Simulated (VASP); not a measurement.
VASP runs on CdSe (space group F-43m) share one base input (PBE GGA, plane waves, VASP's PBE PAW potentials (set 64)) and change the settings named in each case.

File POSCAR:
```
CdSe
1
    0.0000000000     3.0420240000     3.0420240000
    3.0420240000     0.0000000000     3.0420240000
    3.0420240000     3.0420240000     0.0000000000
Cd Se
1 1
Direct
  0.0000000000   0.0000000000   0.0000000000
  0.7500000000   0.7500000000   0.7500000000
```

### INCAR
```
NELM  =  100   # most electronic steps
LCHARG  =  F
SIGMA  =  0.01
LWAVE  =  F
ISMEAR  =  0   # Gaussian
LASPH  =  T
LREAL  =  F   # projection in real space or not
ALGO  =  Normal
EDIFF  =  1E-6   # SCF stop (eV)
LMAXMIX  =  4
PREC  =  Accurate
ENCUT  =  300
ISIF  =  2   # forces and stress, cell fixed
GGA  =  PE   # PBE
SYSTEM  =  CdSe
```

File KPOINTS:
```
Automatic mesh
0
Gamma
6 6 6
0 0 0
```

POTCAR, in this order: Cd Se (PBE.64 set). Program: vasp_std.

```
change                                                                                                              E (eV/atom)  P (GPa)  gap on the mesh (eV)
------------------------------------------------------------------------------------------------------------------  -----------  -------  --------------------
base run                                                                                                                -2.7298     3.11                  0.60
GGA = PS                                                                                                                -3.0854     0.27                  0.47
GGA_COMPAT = .FALSE., LNONCOLLINEAR = .TRUE., LSORBIT = .TRUE., MAGMOM = 0.0 0.0 0.0 0.0 0.0 0.0, program vasp_ncl      -2.7538     3.06                  0.48
KPOINTS 5×5×5 Γ-centred mesh                                                                                            -2.7251     3.15                  0.59
```
 Energies of different potentials or functionals have different zeros. At this cut-off the stress carries a Pulay error, which pulls relaxed volumes low.

The structure comes from a computed database's CdSe entry; how it stands against other phases isn't given here. The cell was not relaxed at this level.
